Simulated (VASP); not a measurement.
# Ag3W2C3 (an interface model) in VASP: relaxation of the atoms with PBE

Aim: the relaxation of the atoms of Ag3W2C3 (an interface model) with PBE.

All numbers are computed with VASP 6.6.1; they aren't measurements. Logs are shortened: lines on timing, memory, paths and dates and some standing lists are left out, and cuts for length are marked.

**1. The structure**

The cell holds a interface, 8 atoms: a = 2.923 Å, b = 2.923 Å, c = 24.583 Å, α = 90.00°, β = 90.00°, γ = 120.00°.

The cell was built by a generator and needn't be a form met in nature.

**2. Relaxation of the atoms, PBE**

Input file INCAR:

```
SYSTEM = Ag3W2C3
ALGO = Normal ; DIPOL = 0.5 0.5 0.472
EDIFF = 1E-7 ; EDIFFG = -0.02
ENCUT = 520 ; GGA = PE
IBRION = 2 ; IDIPOL = 3
ISIF = 2 ; ISMEAR = 1
KPAR = 2 ; LASPH = .TRUE.
LCHARG = .FALSE. ; LDIPOL = .TRUE.
LREAL = .FALSE. ; LWAVE = .FALSE.
NELM = 120 ; NSW = 90
PREC = Accurate ; SIGMA = 0.1
```

Input file KPOINTS:

```
k-points
0
G
  13 13 1
  0 0 0
```

Input file POSCAR:

```
Ag3W2C3
1.0
    1.4613884900      2.5311991400      0.0000000000
   -2.9227769700      0.0000000000      0.0000000000
    0.0000000000      0.0000000000     24.5827247600
C W Ag
3 2 3
Selective dynamics
Direct
    0.6666670000      0.3333330000      0.2440738400  F F F
    0.6666670000      0.3333330000      0.3600995100  T T T
    0.6666670000      0.3333330000      0.4761251800  T T T
    0.0000000000      0.0000000000      0.3020866800  T T T
    0.0000000000      0.0000000000      0.4181123500  T T T
    0.6666670000      0.3333330000      0.5635849800  T T T
    0.3333340000      0.6666660000      0.6597555700  T T T
    0.0000000000      1.0000000000      0.7559261600  T T T
```

Potentials or basis: VASP PAW PBE potentials, release 64 (C, W_sv, Ag).

Started as:

```bash
$ cat potpaw_PBE.64/C/POTCAR potpaw_PBE.64/W_sv/POTCAR potpaw_PBE.64/Ag/POTCAR > POTCAR
$ mpirun -np 2 vasp_std > vasp.out
```

OUTCAR:

```text
SYSTEM = Ag3W2C3
   EDIFF = 1E-7
   EDIFFG = -0.02
   ENCUT = 520
   GGA = PE
   IBRION = 2
   ISIF = 2
   ISMEAR = 1
   LASPH = .TRUE.
   LREAL = .FALSE.
   NELM = 120
   NSW = 90
   PREC = Accurate

 ion  position               nearest neighbor table
   1  0.667  0.333  0.244-   4 2.21   4 2.21   4 2.21
   2  0.667  0.333  0.360-   4 2.21   5 2.21   4 2.21   4 2.21   5 2.21   5 2.21
   3  0.667  0.333  0.476-   6 2.15   5 2.21   5 2.21   5 2.21
   4  0.000  0.000  0.302-   2 2.21   1 2.21   2 2.21   2 2.21   1 2.21   1 2.21   5 2.85
   5  0.000  0.000  0.418-   3 2.21   2 2.21   3 2.21   3 2.21   2 2.21   2 2.21   4 2.85
   6  0.667  0.333  0.564-   3 2.15   7 2.90   7 2.90   7 2.90
   7  0.333  0.667  0.660-   8 2.90   6 2.90   8 2.90   6 2.90   6 2.90   8 2.90
   8  0.000  0.000  0.756-   7 2.90   7 2.90   7 2.90

  LATTYP: Found a hexagonal cell.
 ALAT       =     2.9227770023
 C/A-ratio  =     8.4107425031

  Lattice vectors:

 A1 = (   1.4613884900,   2.5311991400,   0.0000000000)
 A2 = (  -2.9227769700,   0.0000000000,   0.0000000000)
 A3 = (   0.0000000000,   0.0000000000,  24.5827247600)

Analysis of symmetry for initial positions (statically):
=====================================================================
 Subroutine PRICEL returns:
 Original cell was already a primitive cell.

 Routine SETGRP: Setting up the symmetry group for a
 hexagonal supercell.

 Subroutine GETGRP returns: Found  6 space group operations
 (whereof  6 operations were pure point group operations)
 out of a pool of 24 trial point group operations.

The static configuration has the point symmetry C_3v.

Analysis of symmetry for dynamics (positions and initial velocities):
=====================================================================
 Subroutine PRICEL returns:
 Original cell was already a primitive cell.

 Routine SETGRP: Setting up the symmetry group for a
 hexagonal supercell.

 Subroutine GETGRP returns: Found  6 space group operations
 (whereof  6 operations were pure point group operations)
 out of a pool of 24 trial point group operations.

The dynamic configuration has the point symmetry C_3v.

Analysis of constrained symmetry for selective dynamics:
=====================================================================
 Subroutine PRICEL returns:
 Original cell was already a primitive cell.

 Routine SETGRP: Setting up the symmetry group for a
 hexagonal supercell.

 Subroutine GETGRP returns: Found  6 space group operations
 (whereof  6 operations were pure point group operations)
 out of a pool of 24 trial point group operations.

The constrained configuration has the point symmetry C_3v.

 Subroutine INISYM returns: Found  6 space group operations
 (whereof  6 operations are pure point group operations),
 and found     1 'primitive' translations

----------------------------------------------------------------------------------------

                                     Primitive cell

  volume of cell :     181.8662

  direct lattice vectors                    reciprocal lattice vectors
     1.461388490  2.531199140  0.000000000     0.000000000  0.395069666  0.000000000
    -2.922776970  0.000000000  0.000000000    -0.342140372  0.197534834  0.000000000
     0.000000000  0.000000000 24.582724760     0.000000000  0.000000000  0.040678973

  length of vectors
     2.922777002  2.922776970 24.582724760     0.395069666  0.395069671  0.040678973

  position of ions in fractional coordinates (direct lattice)
     0.666667000  0.333333000  0.244073840
     0.666667000  0.333333000  0.360099510
     0.666667000  0.333333000  0.476125180
     0.000000000  0.000000000  0.302086680
     0.000000000  0.000000000  0.418112350
     0.666667000  0.333333000  0.563584980
     0.333334000  0.666666000  0.659755570
     0.000000000  0.000000000  0.755926160

  ion indices of the primitive-cell ions
   primitive index   ion index
                 1           1
[... 61 lines left out ...]
   dimension x,y,z NGXF=    48 NGYF=   48 NGZF=  384
   ions per type =               3   2   3
   NGX,Y,Z   is equivalent  to a cutoff of  13.65, 13.65, 12.98 a.u.
   NGXF,Y,Z  is equivalent  to a cutoff of  27.30, 27.30, 25.97 a.u.
 SYSTEM =  Ag3W2C3
   PREC   = accura    normal or accurate (medium, high low for compatibility)
   ISTART =      0    job   : 0-new  1-cont  2-samecut
   ICHARG =      2    charge: 1-file 2-atom 10-const
   ISPIN  =      1    spin polarized calculation?
   LNONCOLLINEAR =      F non collinear calculations
   LSORBIT =      F    spin-orbit coupling
   LASPH  =      T    aspherical Exc in radial PAW
   ENCUT  =  520.0 eV  38.22 Ry    6.18 a.u.   5.43  5.43 45.71*2*pi/ulx,y,z
   NELM   =    120;   NELMIN=  2; NELMDL= -5     # of ELM steps
   EDIFF  = 0.1E-06   stopping-criterion for ELM
   LREAL  =      F    real-space projection
   EDIFFG = -.2E-01   stopping-criterion for IOM
   NSW    =     90    number of steps for IOM
   IBRION =      2    ionic relax: 0-MD 1-quasi-New 2-CG
   NFREE  =      1    steps in history (QN), initial steepest desc. (CG)
   ISIF   =      2    stress and relaxation
   ISYM   =      2    0-nonsym 1-usesym 2-fastsym
   POTIM  = 0.5000    time-step for ionic-motion
   TEBEG  =    0.0;   TEEND  =   0.0 temperature during run
   PSTRESS=    0.0 pullay stress
   NELECT =      73.0000    total number of electrons
   NUPDOWN=      -1.0000    fix difference up-down
   EMIN   =  10.00;   EMAX   =-10.00  energy-range for DOS
   EFERMI =   0.00;   METHOD = LEGACY
   ISMEAR =     1;   SIGMA  =   0.10  broadening in eV -4-tet -1-fermi 0-gaus
   EFERMI_NEDOS =   21; number of points for ismear=-14 and -15
   IALGO  =     38    algorithm
   IMIX   =      4    mixing-type and parameters
     AMIX     =   0.40;   BMIX     =  1.00
     AMIX_MAG =   1.60;   BMIX_MAG =  1.00
  volume/ion in A,a.u.               =      22.73       153.41
  Fermi-wavevector in a.u.,A,eV,Ry     =   1.207624  2.282079 19.842138  1.458356
  Thomas-Fermi vector in A             =   2.343256
   LORBIT       =      0    0 simple, 1 ext, 2 COOP (PROOUT), +10 PAW based schemes
   GGA     = PE    functional components
   LHFCALC =     F    Hartree Fock is set to
   AEXX    =    0.0000 exact exchange contribution
   IVDW    =     0    specifies the selected vdW correction
   LEPSILON=     F    determine dielectric tensor
   LRPA    =     F    only Hartree local field effects (RPA)
 conjugate gradient relaxation of ions
 non-spin polarized calculation
 Methfessel and Paxton  Order N= 1 SIGMA  =   0.10
  energy-cutoff  :      520.00
  volume of cell :      181.87
 maximum number of plane-waves:      4999
 NGX is ok and might be reduce to    24
   NGX = 11   NGY = 11   NGZ = 91

--------------------------------------- Ionic step        1  -------------------------------------------

 number of electron      73.0000014 magnetization

 Free energy of the ion-electron system (eV)
  ---------------------------------------------------
  ext. energy  EPLUGINS =         0.00000000
  ---------------------------------------------------
  free energy    TOTEN  =       -55.47433357 eV

  energy without entropy =      -55.46900724  energy(sigma->0) =      -55.47255813

------------------------ aborting loop because EDIFF is reached ----------------------------------------

  FORCE on cell =-STRESS in cart. coord.  units (eV):
  Direction    XX          YY          ZZ          XY          YZ          ZX
  --------------------------------------------------------------------------------------
  -------------------------------------------------------------------------------------
  Total        0.1926498      0.1926498     -8.3323119      0.0000000      0.0000000      0.0000000
  in kB        1.6971772      1.6971772    -73.4047374      0.0000000      0.0000000      0.0000000
  external PRESSURE =     -23.3367943 kB  Pullay stress =       0.0000000 kB
[... 23 lines left out ...]
  FREE ENERGIE OF THE ION-ELECTRON SYSTEM (eV)
  ---------------------------------------------------
  free  energy   TOTEN  =       -55.4743335702 eV

  energy  without entropy=      -55.4690072435  energy(sigma->0) =      -55.47255813

 dipolmoment           0.000000      0.000000      0.003240 electrons x Angstroem

--------------------------------------- Ionic step        2  -------------------------------------------

 number of electron      73.0000013 magnetization

------------------------ aborting loop because EDIFF is reached ----------------------------------------
[... 73 lines left out ...]
  FREE ENERGIE OF THE ION-ELECTRON SYSTEM (eV)
  ---------------------------------------------------
  free  energy   TOTEN  =       -56.4028753077 eV

  energy  without entropy=      -56.4025696832  energy(sigma->0) =      -56.40277343

[... ionic steps 4 to 38 ...]

--------------------------------------- Ionic step       39  -------------------------------------------

 number of electron      73.0000013 magnetization

------------------------ aborting loop because EDIFF is reached ----------------------------------------
[... 79 lines left out ...]
--------------------------------------- Ionic step       41  -------------------------------------------

 number of electron      73.0000014 magnetization

 dipolmoment           0.000000      0.000000     -0.064572 electrons x Angstroem

 Free energy of the ion-electron system (eV)
  ---------------------------------------------------
  ext. energy  EPLUGINS =         0.00000000
  ---------------------------------------------------
  free energy    TOTEN  =       -56.86028152 eV

  energy without entropy =      -56.86230328  energy(sigma->0) =      -56.86095544

 E-fermi :   2.7488     XC(G=0):  -7.8653

 val. band max:        2.7154735975   @ k =   0.1538   0.0000   0.0000
 cond. band min:       2.8070213717   @ k =   0.3846   0.2308   0.0000
 fundamental gap:      0.0915477742
 Fermi energy:         2.7487700913

 k-point     1 :       0.0000    0.0000    0.0000
  band No.  band energies     occupation
      1     -71.4175      2.00000
      2     -71.2571      2.00000
      3     -35.8048      2.00000
      4     -35.4930      2.00000
      5     -35.3742      2.00000
      6     -35.3742      2.00000
[... 955 lines left out ...]
     42       6.8613      0.00000
     43       7.0438      0.00000

------------------------ aborting loop because EDIFF is reached ----------------------------------------

 vacuum level on the upper side and lower side of the slab       (xc-potential included)        -1.092         0.582

  FORCE on cell =-STRESS in cart. coord.  units (eV):
  Direction    XX          YY          ZZ          XY          YZ          ZX
  --------------------------------------------------------------------------------------
  -------------------------------------------------------------------------------------
  Total        7.1128216      7.1128218     -0.2657699      0.0000000      0.0000000      0.0000000
  in kB       62.6614573     62.6614590     -2.3413398      0.0000001      0.0000000      0.0000000
  external PRESSURE =      40.9938588 kB  Pullay stress =       0.0000000 kB
[... 23 lines left out ...]
  FREE ENERGIE OF THE ION-ELECTRON SYSTEM (eV)
  ---------------------------------------------------
  free  energy   TOTEN  =       -56.8602815190 eV

  energy  without entropy=      -56.8623032839  energy(sigma->0) =      -56.86095544

 reached required accuracy - stopping structural energy minimisation

 vacuum level on the upper side and lower side of the slab         6.990         8.698
```

It took 77 min on 2 MPI ranks of Intel Xeon Platinum 8259CL at 2.50GHz (Skylake/Cascade Lake), shared host; peak memory 0.43 GiB.

What came out:

```yaml
Free_energy: -56.8603 eV
Energy_gained_by_relaxing: 173.2 meV/atom
Ionic_steps: 41
Band_gap_on_the_k_mesh: none (metal or under the smearing width)
```

The path:
| step | energy change (eV) | largest force (eV/Å) | pressure (GPa) |
| --- | --- | --- | --- |
| 1 | 0.0000 | 4.9501 | -2.33 |
| 3 | -0.9285 | 2.6116 | -1.58 |
| 5 | -1.0828 | 1.3526 | -0.13 |
| 7 | -1.1958 | 0.9884 | 0.74 |
| 9 | -1.2568 | 0.3050 | 2.15 |
| 11 | -1.2649 | 0.6184 | 1.80 |
| 13 | -1.2766 | 0.6858 | 1.67 |
| 15 | -1.2736 | 0.9776 | 1.34 |
| 17 | -1.2949 | 0.7739 | 1.41 |
| 19 | -1.3041 | 0.7213 | 1.45 |
| 21 | -1.3211 | 1.0131 | 2.35 |
| 23 | -1.3282 | 0.9140 | 2.25 |
| 25 | -1.3596 | 0.6105 | 3.11 |
| 27 | -1.3718 | 0.2883 | 3.19 |
| 29 | -1.3806 | 0.3396 | 3.81 |
| 31 | -1.3843 | 0.1290 | 4.06 |
| 33 | -1.3852 | 0.0996 | 4.10 |
| 35 | -1.3855 | 0.0484 | 4.14 |
| 37 | -1.3857 | 0.0310 | 4.12 |
| 39 | -1.3858 | 0.0467 | 4.09 |
| 41 | -1.3859 | 0.0191 | 4.10 |

Final structure:
```cif
data_structure
_symmetry_space_group_name_H-M 'P 1'
_symmetry_Int_Tables_number 1
_cell_length_a 2.9228
_cell_length_b 2.9228
_cell_length_c 24.5827
_cell_angle_alpha 90.000
_cell_angle_beta 90.000
_cell_angle_gamma 120.000
_cell_volume 181.87
loop_
_atom_site_label
_atom_site_type_symbol
_atom_site_fract_x
_atom_site_fract_y
_atom_site_fract_z
_atom_site_occupancy
C1 C 0.66667 0.33333 0.24407 1
C2 C 0.66667 0.33333 0.34956 1
C3 C 0.66667 0.33333 0.45596 1
W1 W 0.00000 0.00000 0.28891 1
W2 W 0.00000 0.00000 0.40950 1
Ag1 Ag 0.66667 0.33333 0.54540 1
Ag2 Ag 0.33333 0.66667 0.64207 1
Ag3 Ag 0.00000 0.00000 0.73966 1
```

Levels at points of the mesh, in eV from the Fermi level:
```tsv
k point	band 35	band 36	band 37	band 38	band 39	band 40
(0.00, 0.00, 0.00)	-1.54	-1.54	-1.07	-0.17	1.09	1.16
```

The run has no spin-orbit coupling, so splittings on W are missing.
